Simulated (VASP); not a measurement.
Level of theory: PBE GGA, VASP's PBE PAW potentials (set 64) (plane waves; VASP).

VASP ran on this input.

**KPOINTS**
```
Automatic mesh
0
Gamma
7 7 4
0 0 0
```

**INCAR**
```
! general
SYSTEM =CdI2
PREC   =Accurate
ENCUT  =500
LREAL  =.FALSE.
LASPH  =.TRUE.

! electronic loop
EDIFF  =1E-6   ! SCF stop (eV)
NELM   =100
ALGO   =Normal   ! blocked Davidson
LMAXMIX=4   ! l cut-off of mixed one-centre charges

! smearing
ISMEAR =0   ! Gaussian
SIGMA  =0.05   ! width (eV)

! functional
GGA    =PE

! ions
IBRION =2
NSW    =40   ! most ionic steps
ISIF   =3
EDIFFG =-0.02   ! ionic stop
PSTRESS=200

! output
LWAVE  =.FALSE.
LCHARG =.FALSE.
```

### POSCAR
```
CdI2
1.0
  1.9065927608  -3.3023181055   0.0000000000
  1.9065927608   3.3023181055   0.0000000000
  0.0000000000   0.0000000000   6.0748438197
Cd I
1 2
Cartesian
  0.0000000000   0.0000000000   0.0000000000
  1.9065927608   1.1007749034   1.7503527941
  1.9065927608  -1.1007749034   4.3244910256
```

POTCAR, in this order: Cd I (PBE.64 set). Program: vasp_std.

Without a dispersion term in the relaxation, distances and binding between the weakly bound layers, chains or molecules are unreliable, and so is what depends on them.

**Question.** Predict the energy per atom (σ→0), volume per atom.

**Answer.** 
```
Property                        Value
---------------------  --------------
energy per atom (σ→0)  -1.326 eV/atom
volume per atom         25.53 Å³/atom
```

**OSZICAR**
```
...
DAV:   5    -0.397999207498E+01    0.84613E-07   -0.24485E-07   479   0.492E-03
   8 F= 0.55813067E+01 E0= 0.55813067E+01  d E =-.136411E-02
       N       E                     dE             d eps       ncg     rms          rms(c)
DAV:   1    -0.397947160147E+01    0.52056E-03   -0.28456E-03  1015   0.381E-01    0.364E-02
DAV:   2    -0.397945861219E+01    0.12989E-04   -0.74489E-05  1148   0.645E-02    0.206E-02
DAV:   3    -0.397945053285E+01    0.80793E-05   -0.84889E-06  1122   0.271E-02    0.686E-03
DAV:   4    -0.397945002004E+01    0.51281E-06   -0.12249E-06   516   0.991E-03
   9 F= 0.55812639E+01 E0= 0.55812639E+01  d E =-.428122E-04
```

The compound is CdI2 in the 1T layered structure. This run relaxes it under an external pressure of 20 GPa. The F and E0 in OSZICAR's ionic-step lines therefore include the pressure–volume term (they are enthalpies per cell), while the energy per atom in the table leaves it out. Symmetry was kept, so distortions that lower it aren't found.
